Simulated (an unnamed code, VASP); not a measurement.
# GaAs: VASP beside the unnamed code

One calculation is typed for both programs; each brings its own data sets and cutoff. How far apart do they land? The cell comes out of the VASP series on this material, whose earlier steps may have relaxed, scaled or displaced it; both programs get it as it stands.

Method: plane waves, with VASP 6.6.1 beside it; relaxation of cell and atoms at LDA, in the unnamed code.

## 1. Set-up

The structure is cubic, space group F-43m (No. 216). The conventional cell has a = 5.609 Å, b = 5.609 Å, c = 5.609 Å, α = 90.00°, β = 90.00°, γ = 90.00°. Nearest to Ga lie 4 As at 2.43 Å. As has 4 Ga at 2.43 Å nearest. Farther neighbours are not listed.

## 2. VASP: relaxation of cell and atoms, LDA

The relaxed volume is the usual yardstick between codes: its relative difference is about their pressure difference at one cell divided by the bulk modulus.

Lines of VASP's logs that name or quote its potential files are left out.

INCAR

```
SYSTEM = GaAs
PREC = Accurate
ENCUT = 450
EDIFF = 1E-07
NELM = 120
ISMEAR = 0
SIGMA = 0.02
LREAL = .FALSE.
ALGO = Normal
GGA = CA
NBANDS = 15
LORBIT = 11
LWAVE = .FALSE.
LCHARG = .FALSE.
KPAR = 8
IBRION = 2
NSW = 40
ISIF = 3
EDIFFG = -0.005
POTIM = 0.4
```

POSCAR

```
GaAs
1.0
    0.0000000000      2.8045104127      2.8045104127
    2.8045104127      0.0000000000      2.8045104127
    2.8045104127      2.8045104127      0.0000000000
Ga As
1 1
Direct
    0.0000000000      0.0000000000      0.0000000000
    0.2500000000      0.2500000000      0.2500000000
```

KPOINTS

```
Automatic mesh
0
Gamma
9 9 9
0 0 0
```

PAW data sets: Ga_d and As (LDA family, release 64).

Run with:

```bash
$ mpirun -np 8 vasp_std
```

Numbers of over 12 decimals in the logs are rounded to 6 here.

Output:

```text
[banner, memory and clock lines left out]
running    8 mpi-ranks, on    1 nodes
 distrk:  each k-point on    1 cores,    8 groups
 distr:  one band on    1 cores,    1 groups

 POSCAR found type information on POSCAR GaAs
 POSCAR found :  2 types and       2 ions
|                                                                             |
|           W    W    AA    RRRRR   N    N  II  N    N   GGGG   !!!           |
|           W    W   A  A   R    R  NN   N  II  NN   N  G    G  !!!           |
|           W    W  A    A  R    R  N N  N  II  N N  N  G       !!!           |
|           W WW W  AAAAAA  RRRRR   N  N N  II  N  N N  G  GGG   !            |
|           WW  WW  A    A  R   R   N   NN  II  N   NN  G    G                |
|           W    W  A    A  R    R  N    N  II  N    N   GGGG   !!!           |
|                                                                             |
|     For optimal performance we recommend to set                             |
|       NCORE = 2 up to number-of-cores-per-socket                            |
|     NCORE specifies how many cores store one orbital (NPAR=cpu/NCORE).      |
|     This setting can greatly improve the performance of VASP for DFT.       |
|     The default, NCORE=1 might be grossly inefficient on modern             |
|     multi-core architectures or massively parallel machines. Do your        |
|     Unfortunately you need to use the default for GW and RPA                |
|     calculations (for HF NCORE is supported but not extensively tested      |
|     yet).                                                                   |
|                                                                             |

 LDA part: xc-table for (Slater(with rela. corr.)+CA(PZ))
 , standard interpolation
 POSCAR, INCAR and KPOINTS ok, starting setup
 FFT: planning ... GRIDC
 FFT: planning ... GRID_SOFT
 FFT: planning ... GRID
 WAVECAR not read
 entering main loop
       N       E                     dE             d eps       ncg     rms          rms(c)
DAV:   1     0.761070724958E+02    0.76107E+02   -0.84383E+03  1082   0.154E+03
DAV:   2    -0.376930621001E+01   -0.79876E+02   -0.76840E+02  1190   0.295E+02
DAV:   3    -0.977836291862E+01   -0.60091E+01   -0.59869E+01  1260   0.662E+01
DAV:   4    -0.987247978721E+01   -0.94117E-01   -0.94097E-01  1279   0.920E+00
DAV:   5    -0.987379222377E+01   -0.13124E-02   -0.13124E-02  1316   0.977E-01    0.307E+00
DAV:   6    -0.968515482263E+01    0.18864E+00   -0.23080E-01  1582   0.882E+00    0.180E+00
DAV:   7    -0.964263504877E+01    0.42520E-01   -0.67031E-02  1488   0.201E+00    0.525E-01
DAV:   8    -0.963944012310E+01    0.31949E-02   -0.90671E-03  1281   0.110E+00    0.109E-01
DAV:   9    -0.963941048873E+01    0.29634E-04   -0.71543E-04  1296   0.337E-01    0.420E-02
DAV:  10    -0.963941546680E+01   -0.49781E-05   -0.41020E-05  1629   0.691E-02    0.221E-02
DAV:  11    -0.963942028539E+01   -0.48186E-05   -0.65580E-06  1218   0.396E-02    0.241E-03
DAV:  12    -0.963942017739E+01    0.10800E-06   -0.45001E-07  1295   0.954E-03    0.191E-03
DAV:  13    -0.963942017814E+01   -0.75397E-09   -0.67322E-08   875   0.215E-03
   1 F= -.96394202E+01 E0= -.96394202E+01  d E =-.963942E+01
 curvature:   0.00 expect dE= 0.000E+00 dE for cont linesearch  0.000E+00
 trial: gam= 0.00000 g(F)=  0.104E-46 g(S)=  0.213E-06 ort = 0.000E+00 (trialstep = 0.100E+01)
 search vector abs. value=  0.213E-06
 reached required accuracy - stopping structural energy minimisation
```

From OUTCAR (step 2):

```text
ion  position               nearest neighbor table
   1  0.000  0.000  0.000-   2 2.43   2 2.43   2 2.43   2 2.43
   2  0.250  0.250  0.250-   1 2.43   1 2.43   1 2.43   1 2.43

  LATTYP: Found a face centered cubic cell.
 ALAT       =     5.6090208254

 Subroutine GETGRP returns: Found 24 space group operations
 (whereof 24 operations were pure point group operations)

The static configuration has the point symmetry T_d .

 Found     35 irreducible k-points:

   k-points           NKPTS =     35   k-points in BZ     NKDIM =     35   number of bands    NBANDS=     15

   dimension x,y,z NGX =    28 NGY =   28 NGZ =   28
   dimension x,y,z NGXF=    56 NGYF=   56 NGZF=   56

   ENCUT  =  450.0 eV  33.07 Ry    5.75 a.u.   6.86  6.86  6.86*2*pi/ulx,y,z

   NELECT =      18.0000    total number of electrons

 k-points in reciprocal lattice and weights: Automatic mesh
   0.00000000  0.00000000  0.00000000       0.001
   0.11111111  0.00000000  0.00000000       0.011
   0.22222222  0.00000000  0.00000000       0.011
   0.33333333  0.00000000  0.00000000       0.011
   0.44444444  0.00000000  0.00000000       0.011
   0.11111111  0.11111111  0.00000000       0.008
   0.22222222  0.11111111  0.00000000       0.033
   0.33333333  0.11111111  0.00000000       0.033
   0.44444444  0.11111111  0.00000000       0.033
[...]
-0.33333333  0.44444444  0.11111111       0.033
  -0.33333333  0.44444444  0.22222222       0.033

 average (electrostatic) potential at core
       1 -67.3245       2 -53.5778

 E-fermi :   4.1426

 k-point     1 :       0.0000    0.0000    0.0000
  band No.  band energies     occupation
    ...
      5     -10.8590      2.00000
      6      -8.9065      2.00000
      7       4.0311      2.00000
      8       4.0311      2.00000
      9       4.0311      2.00000
     10       4.5429      0.00000
     11       7.7104      0.00000
     12       7.7104      0.00000
     13       7.7104      0.00000
     14      11.4511      0.00000
    ...

 k-point     2 :       0.1111    0.0000    0.0000
  band No.  band energies     occupation
    ...
      5     -10.8591      2.00000
      6      -8.7569      2.00000
      7       2.2777      2.00000
      8       3.8298      2.00000
      9       3.8298      2.00000
     10       5.5623      0.00000
     11       8.0041      0.00000
     12       8.0041      0.00000
     13       8.0545      0.00000
     14      12.2584      0.00000
    ...

 k-point     3 :       0.2222    0.0000    0.0000
  band No.  band energies     occupation
    ...
      5     -10.8589      2.00000
      6      -8.3317      2.00000
      7       0.2635      2.00000
      8       3.4250      2.00000
      9       3.4250      2.00000
     10       5.5130      0.00000
     11       8.5116      0.00000
     12       8.5116      0.00000
     13       9.5192      0.00000
     14      12.9384      0.00000
    ...

  Total       -0.0019192     -0.0019192     -0.0019192     -0.0000000     -0.0000000      0.0000000
  in kB       -0.0697000     -0.0697000     -0.0697000     -0.0000000     -0.0000000      0.0000000
  external PRESSURE =      -0.0697000 kB  Pullay stress =       0.0000000 kB

  energy-cutoff  :      450.00
  volume of cell :       44.12
      direct lattice vectors                 reciprocal lattice vectors
     0.000000000  2.804510413  2.804510413    -0.178284237  0.178284237  0.178284237
     2.804510413  0.000000000  2.804510413     0.178284237 -0.178284237  0.178284237
     2.804510413  2.804510413  0.000000000     0.178284237  0.178284237 -0.178284237

 POSITION                                       TOTAL-FORCE (eV/Angst)
 -----------------------------------------------------------------------------------
      0.00000      0.00000      0.00000         0.000000      0.000000     -0.000000
      1.40226      1.40226      1.40226        -0.000000     -0.000000      0.000000
 -----------------------------------------------------------------------------------
    total drift:                                0.000001      0.000001      0.000001

  FREE ENERGIE OF THE ION-ELECTRON SYSTEM (eV)
  ---------------------------------------------------
  free  energy   TOTEN  =        -9.6394201781 eV

  energy  without entropy=       -9.6394201781  energy(sigma->0) =       -9.63942018

 reached required accuracy - stopping structural energy minimisation

 total charge
# of ion       s       p       d       tot
------------------------------------------
    1        0.894   0.830   9.998  11.722
    2        1.216   1.611   0.033   2.860
--------------------------------------------------
tot          2.110   2.441  10.031  14.582

[... 3 further parts left out ...]
```

CONTCAR:

```
GaAs
   1.00000000000000
     0.0000000000000000    2.8045104127000000    2.8045104127000000
     2.8045104127000000    0.0000000000000000    2.8045104127000000
     2.8045104127000000    2.8045104127000000    0.0000000000000000
  Ga              As
     1     1
Direct
     0.0000000000000000    0.0000000000000000    0.0000000000000000
     0.2500000000000000    0.2500000000000000    0.2500000000000000
```

The run keeps the 24 symmetry operations of its start, so it cannot find a distortion of lower symmetry.

## 3. The unnamed code: relaxation of cell and atoms, LDA

The unnamed code runs on its default PAW (the set named soft_2) files.

The same cell, functional (in two slightly different forms), mesh and smearing now go to the unnamed code, which takes its cutoff from its data sets.

input.yaml

```yaml
crystal:
  lattice:
    - [0.0, 2.8045104127, 2.8045104127]
    - [2.8045104127, 0.0, 2.8045104127]
    - [2.8045104127, 2.8045104127, 0.0]
  atoms:
    - { symbol: Ga, position: [0.0, 0.0, 0.0] }
    - { symbol: As, position: [0.25, 0.25, 0.25] }
hamiltonian:
  xc: lda
  pseudopotentials: { kind: paw }
kpoints:
  mp_grid: { grid: [9, 9, 9] }
scf:
  occupations: { method: gaussian, width: 0.02 }
relax:
  f_tol: 0.01
  max_steps: 60
  cell: { stress_tol: 0.05 }
output:
  forces: true
  stress: true
```

Run with:

```bash
$ dft run input.yaml --threads 4 --pin off --max-ram 9216MiB --backend cpu --events-out ev --progress --plain --runs-dir out
```

Output:

```text
Engine: dft, aarch64-unknown-linux-gnu
Pseudopotentials: kind: paw
Pseudopotential: Ga, paw, valence charge 13, recommended cutoff 420 eV (normal), Ga.paw
Pseudopotential: As, paw, valence charge 15, recommended cutoff 420 eV (normal), As.paw
Functional definition: SPW92
  exchange = slater_x
  correlation = pw_c
Crystal: 2 atoms, lattice volume = 44.117 Å³
Basis set: ecut = 420 eV, 869 PW (Γ)
Bands: 18, of which v1, the nominal top of the filled ones, is band 14 counted from 1 (13 counted from 0)
Symmetry: 24 space group operations
Space group: F-43m (ITA 216), of the structure as read, at distance tolerance 3.5e-5 Å
k-points: 35 of 729 (time reversal used)
Non-local potential: Ga, projectors of the file, l = 0: 2, l = 1: 2, l = 2: 3, l = 3: 1
Non-local potential: As, projectors of the file, l = 0: 2, l = 1: 2, l = 2: 3, l = 3: 1
PAW form: soft (Blöchl's): semilocal exchange-correlation on the pseudo side does not see the compensation charge
PAW frozen core: Ga, regenerated for the run's functional, and the local potential with it (the file was generated under x = pbe(κ = 0.804, μ = 0.219515), c = pbe(β = 0.066725))
PAW frozen core: As, regenerated for the run's functional, and the local potential with it (the file was generated under x = pbe(κ = 0.804, μ = 0.219515), c = pbe(β = 0.066725))
PAW one-centre angular grid: Ga, 590 points (default); XC on 64 Gauss nodes
PAW one-centre angular grid: As, 590 points (default); XC on 64 Gauss nodes
Initial density: superposition of atomic densities (neutral atoms: chi_scale 0, normalization atom), corrected by the library's trained network
Initial wavefunctions: pseudopotential atomic-orbital guess
Functional: x = slater, c = lda
SCF iter   1: F=—  HF=-8481.298007 eV  |F-HF|=—  |Δ(HF+E_count)|=         —  Δρ=5.14e-3  dr2=7.49e-3  ethr=1.77e-3  ⟨swp⟩=5.9  Hψ=2976  notcnv=0
preconditioner: auto → none  [insulator: Δε(μ)=0.436 eV  Ē_g=15.581 eV  σ=0.020 eV  W_gap=1.00  n_scr=14 (ndim 8)  ℏωp=23.7 eV  f_vac=0.080  D(μ)=0.00/eV (n_scr^D=0)  ε∞_Penn≈3.3]
SCF iter   2: F=—  HF=-8481.295214 eV  |F-HF|=—  |Δ(HF+E_count)|=   2.79e-3  Δρ=2.52e-3  dr2=1.04e-3  ethr=2.67e-5  ⟨swp⟩=2.4  Hψ=1308  notcnv=0
SCF iter   3: F=—  HF=-8481.295152 eV  |F-HF|=—  |Δ(HF+E_count)|=   6.14e-5  Δρ=6.91e-4  dr2=1.82e-4  ethr=3.72e-6  ⟨swp⟩=2.0  Hψ=1079  notcnv=0
SCF iter   4: F=—  HF=-8481.295076 eV  |F-HF|=—  |Δ(HF+E_count)|=   7.62e-5  Δρ=2.62e-4  dr2=1.33e-5  ethr=6.48e-7  ⟨swp⟩=2.0  Hψ=945  notcnv=0
SCF iter   5: F=—  HF=-8481.295071 eV  |F-HF|=—  |Δ(HF+E_count)|=   5.77e-6  Δρ=1.49e-5  dr2=1.04e-7  ethr=4.73e-8  ⟨swp⟩=2.0  Hψ=831  notcnv=0
SCF iter   6: F=-8481.295071 eV  HF=-8481.295071 eV  |F-HF|=2.60e-9  |Δ(HF+E_count)|=   2.69e-9  Δρ=4.12e-6  dr2=3.83e-9  ethr=3.57e-10  ⟨swp⟩=4.0  Hψ=2132  notcnv=0
SCF 1 converged in 6 iterations: F = -8481.295071 eV  dr2 = 3.83e-9
  greatest PAW one-centre occupation: 0.999 electrons in one spin orbital (limit 2), on the As atom at site 1 (counted from 0), in its partial waves of l = 2
relax step   1: F+E_penalty+E_count = -8481.29507051 eV  Δ(F+E_penalty+E_count) = +0.000e0 eV  max|allowed force component| = 1.388e-16 eV/Å  Δτ_max = 0.0000 Å  P = -0.246 GPa  Ω = 44.117 Å³  (6 SCF iters, dr2 threshold 1.00e-7 eV, accepted)
[...]
relax step   2: F+E_penalty+E_count = -8481.29520156 eV  Δ(F+E_penalty+E_count) = -1.311e-4 eV  max|allowed force component| = 1.352e-17 eV/Å  Δτ_max = 0.0000 Å  P = -0.049 GPa  Ω = 43.999 Å³  energy of the carried Pulay correction = +2.238e-5 eV  (3 SCF iters, dr2 threshold 1.52e-7 eV, accepted)
[...]
relax step   3: F+E_penalty+E_count = -8481.29517880 eV  Δ(F+E_penalty+E_count) = +2.276e-5 eV  max|allowed force component| = 4.684e-17 eV/Å  Δτ_max = 0.0000 Å  P = -0.049 GPa  Ω = 43.999 Å³  stress off target by 4.86e-2 GPa  SCF on the basis re-selected at this cell (its energy is not comparable with the rows above)  (5 SCF iters)
basis re-selected at this cell: Δ(F+E_penalty+E_count) = +2.276e-5 eV, ΔP = +0.000 GPa vs the last step (what re-selecting the basis moved, of the pressure what is left beyond the Pulay correction that the steps carried, after the strain that the cell walked since its last selection, with what the two solves' SCF thresholds leave and, on support functions, any second-order correction that the steps lacked; it is no m [...]
SCF converged after 5 iterations
Free energy (F): -8481.295179 eV
Harris-Foulkes:  -8481.295179 eV  (|F-HF|=1.82e-12)
Internal energy: -8481.295179 eV  (E = F + TS)
E sigma→0 (E₀):  -8481.295179 eV
Fermi energy:    8.476388 eV
--- Per-component energies (eV) ---
  E_band       = -315.123887
  E_kinetic    = 220.933913
  E_local      = -3888.284600  (includes V_loc(G=0)·N_el)
  E_nonlocal   = -238.573391
  E_hartree    = 1958.456722
  E_xc         = -148.315422
  E_vxc        = -138.899452  (∫ρ·V_xc dr)
  E_paw        = -3666.661972  (= ΣΔE_a)
  E_vpaw       = -187.213643  (= ΣTr[D̂ρ^β])
  E_aug_tail   = -0.000106  (compensation charges beyond the density's cutoff)
  E_ewald      = -2722.654031
  E_core_change = 3.803710  (= ΣΔE_core)
  E_smearing   = -0.000000  (= −TS)
  E_closure    = 0.000000  (closes the sum)
  Σ components = -8481.295179   (vs F -8481.295179, Δ=0.00e0)
--- Forces (eV/Å), atoms counted from 1 ---
  atom   1  Ga     0.00000000     0.00000000    -0.00000000
  atom   2  As    -0.00000000    -0.00000000     0.00000000
  max |Σ_I F_I| component: 7.29e-17 eV/Å
--- Stress (GPa, compression-positive) ---
       -0.048587      -0.000000      -0.000000
       -0.000000      -0.048587       0.000000
       -0.000000       0.000000      -0.048587
  P = ⅓ Tr σ = -0.0486 GPa (-0.486 kbar)
--- Relaxed structure (2 steps of the walk, 2 accepted, 1 SCFs on fresh bases) ---
  F+E_penalty+E_count = -8481.29517880 eV   max|allowed force component| = 4.684e-17 eV/Å   (the final SCF, on the basis selected at the relaxed cell)
  cell:  # Å, volume = 43.9985 Å³
    - [0, 2.802008, 2.802008]
    - [2.802008, 0, 2.802008]
    - [2.802008, 2.802008, 0]
  atoms:
    - { symbol: Ga, position: [0, 0, 0] }
    - { symbol: As, position: [0.25, 0.25, 0.25] }
```

Run time: 1.9 s. Hardware: 4 threads of Arm Neoverse V2, shared host; peak memory 0.35 GiB.

## 4. Side by side

Known differences besides the PAW data sets themselves: the two LDA forms differ slightly; both relaxations stop at a tolerance, which leaves soft axes loose, and VASP keeps its plane-wave basis; the data sets hold 28 valence electrons in the unnamed code (default PAW (the set named soft_2) files) and 18 in VASP; the cutoff is 420 eV in the unnamed code and 450 eV in VASP; the unnamed code makes its cores anew for this functional, VASP keeps those of its LDA data sets; the unnamed code adds a Pulay correction to the stress that steers its cell, VASP none. Total energies have different zeros and are not compared.

Compared:

```csv
quantity,unnamed code,VASP,difference
volume (Å³),44.00,44.12,-0.27 %
"edge a after relaxation, in the typed setting (Å)",3.963,3.966,-0.09 %
```

The walks stopped with -0.05 GPa left in the unnamed code and -0.01 GPa in VASP; each walk ends within a tolerance, so the volume difference is uncertain by about these residues over the bulk modulus, most in soft cells.

## 5. Outcome

```yaml
difference_in_volume_relaxation_of_cell_and_atoms_lda: -0.27 %
```

The difference in volume is -0.27 % (relaxation of cell and atoms, LDA), within the 1.2 % picked in this series as the mark of a large difference, as far as the stopping tolerances let one tell. How closely two codes agree says nothing of how well the functional describes the real material.

[Lines on the potential files, build, host, timing and source positions are cut from VASP's logs without a mark.]

[Logs are printed without paths, hosts, clocks, repeated set-up lines and the standing remarks that a program may print on its own settings, such as how far it seeks lower states.]

[Hosts, paths, dates, database ids (printed as entryN), source tags and the programs' standing remarks are cut or masked in the printed files.]
